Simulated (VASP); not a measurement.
# BNH₃F₃: training a force field on the fly

BNH₃F₃, molecule in box, 8 atoms in the cell. PBE, machine-learned force field trained on the fly; PAW potentials N, B, F, H (PBE set).

## Input

INCAR.step1:
```
PREC     = Normal         # precision mode
ENCUT    = 400            # plane-wave cutoff, eV
EDIFF    = 1E-5           # SCF threshold, eV
LREAL    = False          # projectors in reciprocal space
ALGO     = Fast           # electronic algorithm
NELMIN   = 4            
NELM     = 100            # most SCF steps
ISYM     = 0            
ISMEAR   = 0              # smearing method
SIGMA    = 0.05           # smearing width, eV
LWAVE    = False          # write WAVECAR
LCHARG   = False          # write CHGCAR
IBRION   = 0              # ionic algorithm
ISIF     = 2              # what is computed and relaxed
TEBEG    = 300          
POTIM    = 0.7            # step
RANDOM_SEED= 523598 0 0   
MDALGO   = 1            
ANDERSEN_PROB= 0.1          
NSW      = 160            # ionic steps
ML_LMLFF = True         
ML_MODE  = train        
ML_CTIFOR= 1E-6         
ML_WTSIF = 1E-10        
ML_NMDINT= 1            
ML_ICRITERIA= 0             
```

INCAR.step2, as INCAR.step1 but for:
```
- TEBEG = 300
- RANDOM_SEED = 523598 0 0
- MDALGO = 1
- ANDERSEN_PROB = 0.1
- NSW = 160
- ML_CTIFOR = 1E-6
- ML_NMDINT = 1
- ML_ICRITERIA = 0
+ TEBEG = 180
+ RANDOM_SEED = 537098 0 0
+ MDALGO = 3
+ LANGEVIN_GAMMA = 10 10 10 10
+ NSW = 2000
+ TEEND = 375
+ ML_CTIFOR = 0.02
+ ML_NMDINT = 2
```

INCAR.step3:
```
PREC     = Normal         # precision mode
ENCUT    = 400            # plane-wave cutoff, eV
EDIFF    = 1E-5           # SCF threshold, eV
LREAL    = False          # projectors in reciprocal space
ALGO     = Fast           # electronic algorithm
NELMIN   = 4            
NELM     = 100            # most SCF steps
ISYM     = 0            
ISMEAR   = 0              # smearing method
SIGMA    = 0.05           # smearing width, eV
LWAVE    = False          # write WAVECAR
LCHARG   = False          # write CHGCAR
ML_LMLFF = True         
ML_MODE  = refit        
ML_WTSIF = 1E-10         
```

INCAR.step4:
```
PREC     = Normal         # precision mode
ENCUT    = 400            # plane-wave cutoff, eV
ISYM     = 0            
ISMEAR   = 0              # smearing method
SIGMA    = 0.05           # smearing width, eV
LWAVE    = False          # write WAVECAR
LCHARG   = False          # write CHGCAR
ML_LMLFF = True         
ML_MODE  = run          
NWRITE   = 2            
IBRION   = -1             # ionic algorithm
NSW      = 0              # ionic steps
```

INCAR.step5:
```
PREC     = Normal         # precision mode
ENCUT    = 400            # plane-wave cutoff, eV
EDIFF    = 1E-5           # SCF threshold, eV
LREAL    = False          # projectors in reciprocal space
ALGO     = Fast           # electronic algorithm
NELMIN   = 4            
NELM     = 100            # most SCF steps
ISYM     = 0            
ISMEAR   = 0              # smearing method
SIGMA    = 0.05           # smearing width, eV
LWAVE    = False          # write WAVECAR
LCHARG   = False          # write CHGCAR
```

INCAR.step6:
```
PREC     = Normal         # precision mode
ENCUT    = 400            # plane-wave cutoff, eV
ISYM     = 0            
ISMEAR   = 0              # smearing method
SIGMA    = 0.05           # smearing width, eV
LWAVE    = False          # write WAVECAR
LCHARG   = False          # write CHGCAR
ML_LMLFF = True         
ML_MODE  = run          
NWRITE   = 0            
IBRION   = 2              # ionic algorithm
NSW      = 300            # ionic steps
EDIFFG   = -2E-4          # ionic threshold
ISIF     = 2              # what is computed and relaxed
```

KPOINTS:
```
k-points
0
Gamma
  1 1 1
```

POSCAR.step1:
```
BH3NF3
1.0
    9.0000000000      0.0000000000      0.0000000000
    0.0000000000      8.5000000000      0.0000000000
    0.0000000000      0.0000000000      9.5000000000
N B F H
1 1 3 3
Direct
    0.4308666700      0.4734117700      0.5804526300
    0.5456777900      0.4841294100      0.4421578900
    0.6556333300      0.3783529400      0.4726842200
    0.4586888900      0.4428588200      0.3299684200
    0.5914666700      0.6376117600      0.4409684200
    0.3443666700      0.5486705900      0.5674315800
    0.4859222300      0.5024705900      0.6700315800
    0.3905888900      0.3623882400      0.5903052600
```

Commands (each step's output is kept before the next begins):
```
cat potpaw_PBE.64/N/POTCAR potpaw_PBE.64/B/POTCAR potpaw_PBE.64/F/POTCAR potpaw_PBE.64/H/POTCAR > POTCAR
cp INCAR.step1 INCAR
cp POSCAR.step1 POSCAR
mpirun -np 4 vasp_gam > vasp.out
cp ML_ABN ../ML_AB
cp CONTCAR POSCAR
cp ../ML_AB ML_AB
cp INCAR.step2 INCAR
mpirun -np 4 vasp_gam > vasp.out
cp ML_ABN ../ML_AB
cp CONTCAR POSCAR
cp ../ML_AB ML_AB
cp INCAR.step3 INCAR
mpirun -np 4 vasp_gam > vasp.out
cp ML_FFN ../ML_FF
cp ../ML_FF ML_FF
rm ML_AB
cp INCAR.step4 INCAR
mpirun -np 4 vasp_gam > vasp.out
cp INCAR.step5 INCAR
mpirun -np 4 vasp_gam > vasp.out
cp INCAR.step6 INCAR
cp POSCAR.step1 POSCAR
mpirun -np 4 vasp_gam > vasp.out
cp CONTCAR ../POSCAR.min
cp CONTCAR POSCAR
cp INCAR.step5 INCAR
mpirun -np 4 vasp_gam > vasp.out
cp INCAR.step4 INCAR
mpirun -np 4 vasp_gam > vasp.out
```

## Result

- Force error of the fit (eV/Å): 0.005
- Energy error of the fit (eV/atom): 0.0000
- DFT steps: 199

The training runs are MD at 180 to 375 K, 1.5 ps in all.

Between the last frame of the training run and the structure relaxed on the force field, the force field gives 0.365 eV and DFT 0.356 eV.

ML_LOGFILE.step1:
```
# STATUS This line describes the overall status of each step.
# STATUS
# STATUS nstep ..... MD time step or input structure counter
# STATUS state ..... One-word description of step action
# STATUS             - "accurate"  (1) : Errors are low, force field is used
# STATUS             - "threshold" (2) : Errors exceeded threshold, structure is sampled from ab initio
# STATUS             - "learning"  (3) : Stored configurations are used for training force field
# STATUS             - "critical"  (4) : Errors are high, ab initio sampling and learning is enforced
# STATUS             - "predict"   (5) : Force field is used in prediction mode only, no error checking
# STATUS             - "predfast"  (6) : Prediction mode only, no error checking, no error estimates
# STATUS             - "interval"  (7) : Errors exceeded threshold, but too close to last sampling (ML_NMDINT)
# STATUS is ........ Integer representation of above one-word description (integer in parenthesis)
# STATUS doabin .... Perform ab initio calculation (T/F)
# STATUS iff ....... Force field available (T/F, False after startup hints to possible convergence problems)
[... 34 lines left out ...]
BEEF                  157   5.17256126E-06   6.43001986E-03   2.90262815E-03   1.00000000E-06   5.61899876E-02   3.47246009E-02
BEEF                  158   4.95091621E-06   5.77495290E-03   2.71164100E-03   1.00000000E-06   5.66541091E-02   3.51456785E-02
BEEF                  159   4.70547814E-06   5.57821984E-03   2.63003193E-03   1.00000000E-06   5.65724073E-02   3.44747467E-02
BEEF                  160   4.64488863E-06   5.60194607E-03   2.65087664E-03   1.00000000E-06   5.67914514E-02   3.49429276E-02
ERR                   157   1.19293055E-04   1.22711925E-02   6.55988495E+00
ERR                   158   1.09811779E-04   1.23803423E-02   6.64042032E+00
ERR                   159   1.14966657E-04   1.23215448E-02   6.56288985E+00
ERR                   160   1.09113832E-04   1.22637923E-02   6.60906305E+00
```

ML_LOGFILE.step2:
```
# STATUS This line describes the overall status of each step.
# STATUS
# STATUS nstep ..... MD time step or input structure counter
# STATUS state ..... One-word description of step action
# STATUS             - "accurate"  (1) : Errors are low, force field is used
# STATUS             - "threshold" (2) : Errors exceeded threshold, structure is sampled from ab initio
# STATUS             - "learning"  (3) : Stored configurations are used for training force field
# STATUS             - "critical"  (4) : Errors are high, ab initio sampling and learning is enforced
# STATUS             - "predict"   (5) : Force field is used in prediction mode only, no error checking
# STATUS             - "predfast"  (6) : Prediction mode only, no error checking, no error estimates
# STATUS             - "interval"  (7) : Errors exceeded threshold, but too close to last sampling (ML_NMDINT)
# STATUS is ........ Integer representation of above one-word description (integer in parenthesis)
# STATUS doabin .... Perform ab initio calculation (T/F)
# STATUS iff ....... Force field available (T/F, False after startup hints to possible convergence problems)
[... 34 lines left out ...]
BEEF                 1997   1.50414840E-05   1.27928617E-02   5.61898967E-03   2.00000000E-02   6.48116121E-02   4.14537160E-02
BEEF                 1998   1.50238661E-05   1.24258753E-02   5.58215510E-03   2.00000000E-02   6.47617123E-02   4.12164917E-02
BEEF                 1999   1.45898265E-05   1.18206252E-02   5.36734657E-03   2.00000000E-02   6.41061395E-02   4.04418586E-02
BEEF                 2000   1.37989777E-05   1.10351974E-02   4.98858104E-03   2.00000000E-02   6.28516588E-02   3.92196901E-02
ERR                   739   1.46389339E-04   1.37152792E-02   6.33229985E+00
ERR                  1646   1.26694750E-04   1.36786166E-02   6.43523401E+00
ERR                  1736   1.17367513E-04   1.38476380E-02   6.36594697E+00
ERR                  1965   1.19762569E-04   1.42904352E-02   6.39525169E+00
```

ML_LOGFILE.step3:
```
# STATUS This line describes the overall status of each step.
# STATUS
# STATUS nstep ..... MD time step or input structure counter
# STATUS state ..... One-word description of step action
# STATUS             - "accurate"  (1) : Errors are low, force field is used
# STATUS             - "threshold" (2) : Errors exceeded threshold, structure is sampled from ab initio
# STATUS             - "learning"  (3) : Stored configurations are used for training force field
# STATUS             - "critical"  (4) : Errors are high, ab initio sampling and learning is enforced
# STATUS             - "predict"   (5) : Force field is used in prediction mode only, no error checking
# STATUS             - "predfast"  (6) : Prediction mode only, no error checking, no error estimates
# STATUS             - "interval"  (7) : Errors exceeded threshold, but too close to last sampling (ML_NMDINT)
# STATUS is ........ Integer representation of above one-word description (integer in parenthesis)
# STATUS doabin .... Perform ab initio calculation (T/F)
# STATUS iff ....... Force field available (T/F, False after startup hints to possible convergence problems)
[... 20 lines left out ...]
# BEEF bee_ave_stress ... Bayesian error estimate of stresses (average) (kB)
# BEEF              nstep       bee_energy    bee_max_force    bee_ave_force        threshold   bee_max_stress   bee_ave_stress
# BEEF                  2                3                4                5                6                7                8
# SPRSC This line shows the results of sparsification regarding the number
# SPRSC of reference structures and local reference configurations.
# SPRSC
STATUS                  0  learning  3      T      F         0         0
STATUS                  1  accurate  1      F      T         1         1
SPRSC                   0       199       199 N         68        68 B         65        65 F        160       160 H        172       172
ERR                     0   4.77633459E-05   5.35392267E-03   6.48278748E+00
```

Limits: the nuclei move classically.

VASP 6.6.1 took 254 s on 4 cores (AMD EPYC 9R45 (Zen 5)), a shared host.
